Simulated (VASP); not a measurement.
# KSi64 (a cell with a defect) in VASP: single point with PBEsol

Aim: the single point of KSi64 (a cell with a defect) with PBEsol.

Program: VASP 6.6.1. These are calculated values, not measurements. Logs are shortened: lines on timing, memory, paths and dates and some standing lists are left out, and cuts for length are marked.

## 1. The cell of the first run

The cell holds a defect, 65 atoms: a = 10.866 Å, b = 10.866 Å, c = 10.866 Å, α = 90.00°, β = 90.00°, γ = 90.00°.

## 2. Single point, PBEsol

INCAR

```
  PREC = Accurate
  ENCUT = 400
  EDIFF = 1E-6
  ISMEAR = -1
  SIGMA = 0.05
  LREAL = Auto
  LASPH = T
  NELM = 120
  ALGO = Normal
  ISIF = 2
  LWAVE = F
  LCHARG = F
  GGA = PS
  NBANDS = 170
  NELECT = 264.0
  ISYM = 0
  GGA_COMPAT = F
```

KPOINTS

```
Automatic mesh
0
Gamma
  1 1 1
  0.25 0.25 0.25
```

POSCAR

```
KSi64
1.0
   10.8655790000      0.0000000000      0.0000000000
    0.0000000000     10.8655790000      0.0000000000
    0.0000000000      0.0000000000     10.8655790000
Si K
64 1
Direct
    0.0001710000      0.9993330000      0.9997440000
    0.9982890000      0.9974940000      0.4989360000
    0.9983080000      0.4984190000      0.9980130000
    0.9980620000      0.5007650000      0.5011770000
    0.4991830000      0.9975250000      0.9979910000
    0.5015960000      0.9972490000      0.5011550000
    0.5016010000      0.5007710000      0.9976120000
    0.5127170000      0.5119210000      0.5123960000
    0.1250660000      0.1243550000      0.1247070000
    0.1173630000      0.1166670000      0.6332130000
    0.1174130000      0.6328630000      0.1169840000
    0.1257230000      0.6245480000      0.6249100000
    0.6336370000      0.1166140000      0.1169780000
    0.6252770000      0.1249930000      0.6249200000
    0.6252830000      0.6245350000      0.1253620000
    0.6343910000      0.6336600000      0.6339830000
    0.2485360000      0.2477730000      0.9974790000
    0.2391190000      0.2383520000      0.5113030000
    0.2511180000      0.7515470000      0.9978940000
    0.2490040000      0.7522370000      0.5013750000
    0.7523490000      0.2503230000      0.9979280000
    0.7530570000      0.2481900000      0.5014000000
    0.7500980000      0.7492810000      0.0003030000
    0.7526190000      0.7518050000      0.4992260000
    0.3750460000      0.3742670000      0.1160660000
    0.3757680000      0.3750620000      0.6341780000
    0.3753960000      0.8746870000      0.1243630000
    0.3756080000      0.8749130000      0.6259590000
    0.8753770000      0.3747360000      0.1243710000
    0.8756160000      0.3749190000      0.6259800000
    0.8754350000      0.8746660000      0.1248370000
    0.8755910000      0.8749130000      0.6258660000
    0.2484300000      0.9970860000      0.2481820000
    0.2510920000      0.9976500000      0.7519300000
    0.2392020000      0.5110530000      0.2387500000
    0.2489210000      0.5009820000      0.7526490000
    0.7523640000      0.9976160000      0.2507110000
    0.7499890000      0.9998910000      0.7497510000
    0.7529410000      0.5009890000      0.2486580000
    0.7526280000      0.4989770000      0.7522110000
    0.3750510000      0.1156650000      0.3745910000
    0.3755130000      0.1239430000      0.8751060000
    0.3758870000      0.6337960000      0.3755250000
    0.3756760000      0.6255640000      0.8751950000
    0.8755010000      0.1239100000      0.3751640000
    0.8754630000      0.1244140000      0.8750260000
    0.8756740000      0.6255600000      0.3752380000
    0.8757400000      0.6254150000      0.8753570000
    0.9977990000      0.2477610000      0.2481500000
    0.9983410000      0.2503640000      0.7519420000
    0.9983750000      0.7515650000      0.2507050000
    0.0006360000      0.7492970000      0.7496790000
    0.5117910000      0.2383790000      0.2387240000
    0.5017130000      0.2482280000      0.7526220000
    0.5017050000      0.7522560000      0.2485880000
    0.4996510000      0.7518730000      0.7521730000
    0.1164480000      0.3742690000      0.3745750000
    0.1246890000      0.3747330000      0.8751150000
    0.1246800000      0.8746650000      0.3751810000
    0.1252300000      0.8746630000      0.8749760000
    0.6345580000      0.3750240000      0.3755270000
    0.6263950000      0.3748770000      0.8751740000
    0.6263830000      0.8748410000      0.3752010000
    0.6261470000      0.8748780000      0.8753780000
    0.3756470000      0.3748570000      0.3752180000
```

Potentials or basis: VASP PAW PBE potentials, release 64 (Si, K_sv).

The run is started by

```sh
$ cat potpaw_PBE.64/Si/POTCAR potpaw_PBE.64/K_sv/POTCAR > POTCAR
$ mpirun -np 1 vasp_std > vasp.out
```

OUTCAR:

```text
PREC = Accurate
   ENCUT = 400
   EDIFF = 1E-6
   ISMEAR = -1
   LREAL = Auto
   LASPH = T
   NELM = 120
   ISIF = 2
   GGA = PS
   NELECT = 264.0
   ISYM = 0

 ion  position               nearest neighbor table
   1  0.000  0.999  1.000-  31 2.35  60 2.35  46 2.35   9 2.35
   2  0.998  0.997  0.499-  32 2.34  59 2.34  45 2.34  10 2.34
   3  0.998  0.498  0.998-  48 2.34  58 2.34  29 2.34  11 2.34
   4  0.998  0.501  0.501-  57 2.33  30 2.34  47 2.34  12 2.35
   5  0.499  0.998  0.998-  64 2.34  42 2.34  27 2.34  13 2.34
   6  0.502  0.997  0.501-  41 2.33  28 2.34  63 2.34  14 2.35
   7  0.502  0.501  0.998-  25 2.33  62 2.34  44 2.34  15 2.35
   8  0.513  0.512  0.512-  16 2.29  43 2.49  26 2.49  61 2.49  65 2.58
   9  0.125  0.124  0.125-  33 2.35  17 2.35  49 2.35   1 2.35
  10  0.117  0.117  0.633-  18 2.29  50 2.33  34 2.33   2 2.34
  11  0.117  0.633  0.117-  35 2.29  51 2.33  19 2.33   3 2.34
  12  0.126  0.625  0.625-  36 2.35  20 2.35  52 2.35   4 2.35
  13  0.634  0.117  0.117-  53 2.29  37 2.33  21 2.33   5 2.34
  14  0.625  0.125  0.625-  22 2.35  54 2.35  38 2.35   6 2.35
  15  0.625  0.625  0.125-  39 2.35  55 2.35  23 2.35   7 2.35
  16  0.634  0.634  0.634-   8 2.29  24 2.33  40 2.33  56 2.33
  17  0.249  0.248  0.997-  25 2.33  58 2.34  42 2.34   9 2.35
  18  0.239  0.238  0.511-  10 2.29  57 2.48  41 2.48  26 2.49  65 2.57
  19  0.251  0.752  0.998-  60 2.33  11 2.33  44 2.34  27 2.35
  20  0.249  0.752  0.501-  43 2.33  59 2.34  28 2.35  12 2.35
  21  0.752  0.250  0.998-  46 2.33  13 2.33  62 2.34  29 2.35
  22  0.753  0.248  0.501-  61 2.33  45 2.34  30 2.35  14 2.35
[... 24 lines left out ...]
  47  0.876  0.626  0.375-   4 2.34  51 2.34  24 2.34  39 2.35
  48  0.876  0.625  0.875-   3 2.34  40 2.34  23 2.35  52 2.35
  49  0.998  0.248  0.248-  57 2.33  45 2.34  29 2.34   9 2.35
  50  0.998  0.250  0.752-  46 2.33  10 2.33  30 2.34  58 2.35
  51  0.998  0.752  0.251-  31 2.33  11 2.33  47 2.34  59 2.35
  52  0.001  0.749  0.750-  48 2.35  32 2.35  12 2.35  60 2.35
  53  0.512  0.238  0.239-  13 2.29  25 2.48  41 2.48  61 2.49  65 2.57
  54  0.502  0.248  0.753-  26 2.33  42 2.34  62 2.35  14 2.35
  55  0.502  0.752  0.249-  43 2.33  27 2.34  63 2.35  15 2.35
  56  0.500  0.752  0.752-  16 2.33  64 2.34  28 2.34  44 2.34
  57  0.116  0.374  0.375-   4 2.33  49 2.33  18 2.48  35 2.48  65 2.82
  58  0.125  0.375  0.875-  36 2.34   3 2.34  17 2.34  50 2.35
  59  0.125  0.875  0.375-  20 2.34   2 2.34  33 2.34  51 2.35
  60  0.125  0.875  0.875-  34 2.33  19 2.33   1 2.35  52 2.35
  61  0.635  0.375  0.376-  22 2.33  39 2.33   8 2.49  53 2.49  65 2.81
  62  0.626  0.375  0.875-   7 2.34  21 2.34  40 2.34  54 2.35
  63  0.626  0.875  0.375-   6 2.34  37 2.34  24 2.34  55 2.35
  64  0.626  0.875  0.875-   5 2.34  56 2.34  23 2.35  38 2.35
  65  0.376  0.375  0.375-  35 2.57  53 2.57  18 2.57   8 2.58  61 2.81  43 2.81  26 2.81  25 2.82
                            41 2.82  57 2.82

IMPORTANT INFORMATION: All symmetrisations will be switched off!
NOSYMM: (Re-)initialisation of all symmetry stuff for point group C_1.

----------------------------------------------------------------------------------------

                                     Primitive cell

  volume of cell :    1282.7990

  direct lattice vectors                    reciprocal lattice vectors
    10.865579000  0.000000000  0.000000000     0.092033752  0.000000000  0.000000000
     0.000000000 10.865579000  0.000000000     0.000000000  0.092033752  0.000000000
     0.000000000  0.000000000 10.865579000     0.000000000  0.000000000  0.092033752

  length of vectors
    10.865579000 10.865579000 10.865579000     0.092033752  0.092033752  0.092033752

  position of ions in fractional coordinates (direct lattice)
     0.000171000  0.999333000  0.999744000
     0.998289000  0.997494000  0.498936000
     0.998308000  0.498419000  0.998013000
     0.998062000  0.500765000  0.501177000
     0.499183000  0.997525000  0.997991000
     0.501596000  0.997249000  0.501155000
[... 57 lines left out ...]
     0.626147000  0.874878000  0.875378000
     0.375647000  0.374857000  0.375218000

  ion indices of the primitive-cell ions
   primitive index   ion index
                 1           1
                 2           2
                 3           3
                 4           4
                 5           5
                 6           6
[... 57 lines left out ...]
                64          64
                65          65

----------------------------------------------------------------------------------------

 KPOINTS: Automatic mesh

Automatic generation of k-mesh.
 Grid dimensions read from file:
 generate k-points for:    1    1    1

 Generating k-lattice:

  Cartesian coordinates                     Fractional coordinates (reciprocal lattice)
     0.092033752  0.000000000  0.000000000     1.000000000  0.000000000  0.000000000
     0.000000000  0.092033752  0.000000000     0.000000000  1.000000000  0.000000000
     0.000000000  0.000000000  0.092033752     0.000000000  0.000000000  1.000000000

  Length of vectors
     0.092033752  0.092033752  0.092033752

  Shift w.r.t. Gamma in fractional coordinates (k-lattice)
     0.250000000  0.250000000  0.250000000

 Subroutine IBZKPT returns following result:
 ===========================================

 Found      4 irreducible k-points:

 Following reciprocal coordinates:
            Coordinates               Weight
  0.250000  0.250000  0.250000      2.000000
 -0.250000  0.250000  0.250000      2.000000
 -0.250000 -0.250000  0.250000      2.000000
  0.250000 -0.250000  0.250000      2.000000
   k-points           NKPTS =      4   k-points in BZ     NKDIM =      4   number of bands    NBANDS=    170
   number of dos      NEDOS =    301   number of ions     NIONS =     65
   total plane-waves  NPLWV = 373248
   dimension x,y,z NGX =    72 NGY =   72 NGZ =   72
   dimension x,y,z NGXF=   144 NGYF=  144 NGZF=  144
   ions per type =              64   1
   NGX,Y,Z   is equivalent  to a cutoff of  11.02, 11.02, 11.02 a.u.
   NGXF,Y,Z  is equivalent  to a cutoff of  22.03, 22.03, 22.03 a.u.
 SYSTEM =  unknown system
   PREC   = accura    normal or accurate (medium, high low for compatibility)
   ISTART =      0    job   : 0-new  1-cont  2-samecut
   ICHARG =      2    charge: 1-file 2-atom 10-const
   ISPIN  =      1    spin polarized calculation?
   LNONCOLLINEAR =      F non collinear calculations
   LSORBIT =      F    spin-orbit coupling
   LASPH  =      T    aspherical Exc in radial PAW
   ENCUT  =  400.0 eV  29.40 Ry    5.42 a.u.  17.72 17.72 17.72*2*pi/ulx,y,z
   NELM   =    120;   NELMIN=  2; NELMDL= -5     # of ELM steps
   EDIFF  = 0.1E-05   stopping-criterion for ELM
   LREAL  =      T    real-space projection
   EDIFFG = 0.1E-04   stopping-criterion for IOM
   NSW    =      0    number of steps for IOM
   IBRION =     -1    ionic relax: 0-MD 1-quasi-New 2-CG
   NFREE  =      0    steps in history (QN), initial steepest desc. (CG)
   ISIF   =      2    stress and relaxation
   ISYM   =      0    0-nonsym 1-usesym 2-fastsym
   POTIM  = 0.5000    time-step for ionic-motion
   TEBEG  =    0.0;   TEEND  =   0.0 temperature during run
   PSTRESS=    0.0 pullay stress
   NELECT =     264.0000    total number of electrons
   NUPDOWN=      -1.0000    fix difference up-down
   EMIN   =  10.00;   EMAX   =-10.00  energy-range for DOS
   EFERMI =   0.00;   METHOD = LEGACY
   ISMEAR =    -1;   SIGMA  =   0.05  broadening in eV -4-tet -1-fermi 0-gaus
   EFERMI_NEDOS =   21; number of points for ismear=-14 and -15
   IALGO  =     38    algorithm
   IMIX   =      4    mixing-type and parameters
     AMIX     =   0.40;   BMIX     =  1.00
     AMIX_MAG =   1.60;   BMIX_MAG =  1.00
  volume/ion in A,a.u.               =      19.74       133.18
  Fermi-wavevector in a.u.,A,eV,Ry     =   0.966548  1.826510 12.710758  0.934214
  Thomas-Fermi vector in A             =   2.096358
   LORBIT       =      0    0 simple, 1 ext, 2 COOP (PROOUT), +10 PAW based schemes
   GGA     = PS    functional components
   LHFCALC =     F    Hartree Fock is set to
   AEXX    =    0.0000 exact exchange contribution
   IVDW    =     0    specifies the selected vdW correction
   LEPSILON=     F    determine dielectric tensor
   LRPA    =     F    only Hartree local field effects (RPA)
 non-spin polarized calculation
  energy-cutoff  :      400.00
  volume of cell :     1282.80
 maximum number of plane-waves:     23294
 NGX is ok and might be reduce to    70
   NGX = 35   NGY = 35   NGZ = 35

 number of electron     263.9999973 magnetization

 Free energy of the ion-electron system (eV)
  ---------------------------------------------------
  ext. energy  EPLUGINS =         0.00000000
  ---------------------------------------------------
  free energy    TOTEN  =      -371.16252712 eV

  energy without entropy =     -371.16233773  energy(sigma->0) =     -371.16243243

 E-fermi :   6.0672     XC(G=0):  -9.6059

 val. band max:        5.5763751694   @ k =  -0.2500  -0.2500   0.2500
 cond. band min:       6.5734175070   @ k =   0.2500   0.2500   0.2500
 fundamental gap:      0.9970423376
 Fermi energy:         6.0671977315

 k-point     1 :       0.2500    0.2500    0.2500
  band No.  band energies     occupation
      1     -24.0372      2.00000
      2      -8.3556      2.00000
      3      -8.3555      2.00000
      4      -8.3463      2.00000
      5      -5.9097      2.00000
      6      -5.3810      2.00000
[... 577 lines left out ...]
    143       7.6371      0.00000
    144       7.6377      0.00000
 [bands above 144 left out]

------------------------ aborting loop because EDIFF is reached ----------------------------------------

  FORCE on cell =-STRESS in cart. coord.  units (eV):
  Direction    XX          YY          ZZ          XY          YZ          ZX
  --------------------------------------------------------------------------------------
  -------------------------------------------------------------------------------------
  Total        6.4422094      6.4434081      6.4463215     -0.6713023     -0.6675693     -0.6781197
  in kB        8.0461254      8.0476226      8.0512614     -0.8384363     -0.8337739     -0.8469511
  external PRESSURE =       8.0483365 kB  Pullay stress =       0.0000000 kB

 VOLUME and BASIS-vectors are now :
 -----------------------------------------------------------------------------
  energy-cutoff  :      400.00
  volume of cell :     1282.80
      direct lattice vectors                 reciprocal lattice vectors
    10.865579000  0.000000000  0.000000000     0.092033752  0.000000000  0.000000000
     0.000000000 10.865579000  0.000000000     0.000000000  0.092033752  0.000000000
     0.000000000  0.000000000 10.865579000     0.000000000  0.000000000  0.092033752

 POSITION                                       TOTAL-FORCE (eV/Angst)
 -----------------------------------------------------------------------------------
      0.00186     10.85833     10.86280         0.022444      0.023804      0.022703
     10.84699     10.83835      5.42123         0.030474      0.031145      0.061140
     10.84719      5.41561     10.84399         0.030390      0.063987      0.029931
     10.84452      5.44110      5.44558         0.026555      0.024078      0.020110
      5.42391     10.83869     10.84375         0.063821      0.029528      0.031426
      5.45013     10.83569      5.44534         0.021501      0.027416      0.021034
[... 57 lines left out ...]
      6.80345      9.50606      9.51149        -0.042977     -0.018728     -0.023008
      4.08162      4.07304      4.07696         0.044847      0.045017      0.047726
 -----------------------------------------------------------------------------------
    total drift:                               -0.000453     -0.009323     -0.007863

  FREE ENERGIE OF THE ION-ELECTRON SYSTEM (eV)
  ---------------------------------------------------
  free  energy   TOTEN  =      -371.1625271193 eV

  energy  without entropy=     -371.1623377341  energy(sigma->0) =     -371.16243243
```

Wall time 13 min (1 thread of Intel Xeon Platinum 8375C at 2.90GHz (Ice Lake), shared host); peak memory 0.92 GiB.

What came out:

```
Free energy   : -371.1625 eV
Largest force : 0.079 eV/Å
```

Forces on the atoms (eV/Å):
```
Si   0.022  0.024  0.023
Si   0.030  0.031  0.061
Si   0.030  0.064  0.030
Si   0.027  0.024  0.020
Si   0.064  0.030  0.031
Si   0.022  0.027  0.021
Si   0.022  0.023  0.027
Si  -0.043 -0.043 -0.042
Si  -0.019 -0.020 -0.018
Si  -0.032 -0.034 -0.041
Si  -0.032 -0.042 -0.032
Si  -0.025 -0.025 -0.024
Si  -0.043 -0.032 -0.033
Si  -0.024 -0.028 -0.023
Si  -0.025 -0.025 -0.025
Si  -0.015 -0.015 -0.015
Si   0.030  0.030 -0.001
Si  -0.028 -0.028  0.046
Si   0.039  0.022  0.027
Si   0.029  0.017  0.040
Si   0.022  0.039  0.025
Si   0.015  0.031  0.039
Si   0.025  0.026  0.032
Si   0.033  0.035  0.014
Si   0.007  0.008 -0.017
Si  -0.017 -0.017  0.001
Si  -0.040 -0.022 -0.027
Si  -0.028 -0.028 -0.026
Si  -0.022 -0.042 -0.026
Si  -0.028 -0.031 -0.025
Si  -0.028 -0.030 -0.042
Si  -0.021 -0.022 -0.045
Si   0.033 -0.001  0.031
Si   0.040  0.027  0.022
Si  -0.032  0.044 -0.029
Si   0.033  0.039  0.015
Si   0.021  0.025  0.040
Si   0.027  0.032  0.027
Si   0.018  0.038  0.030
Si   0.032  0.012  0.034
Si   0.005 -0.016  0.007
Si  -0.043 -0.024 -0.023
Si  -0.016 -0.001 -0.020
Si  -0.030 -0.025 -0.028
Si  -0.025 -0.024 -0.042
Si  -0.030 -0.042 -0.028
Si  -0.029 -0.025 -0.030
Si  -0.021 -0.044 -0.022
Si   0.000  0.031  0.030
Si   0.026  0.039  0.023
Si   0.026  0.021  0.040
Si   0.030  0.029  0.028
Si   0.046 -0.031 -0.028
Si   0.039  0.032  0.016
Si   0.040  0.016  0.031
Si   0.014  0.032  0.035
Si  -0.011  0.006  0.007
Si  -0.025 -0.042 -0.023
Si  -0.025 -0.022 -0.043
Si  -0.042 -0.030 -0.027
Si   0.002 -0.015 -0.019
Si  -0.027 -0.030 -0.026
Si  -0.027 -0.026 -0.029
Si  -0.043 -0.019 -0.023
K    0.045  0.045  0.048
```

Levels at points of the mesh, in eV from the Fermi level:
```tsv
k point	band 128	band 129	band 130	band 131	band 132	band 133	band 134	band 135	band 136	band 137
(0.25, 0.25, 0.25)	-1.02	-1.02	-0.99	-0.51	-0.51	0.51	0.51	0.58	0.97	0.97
```

Caveat: the cell carries a net charge on a neutralising background, which shifts energy and pressure; the cell is charged against a uniform background, so pressure and absolute levels hang on convention; the PAW data sets were made with another functional, which shifts forces and pressure a little.
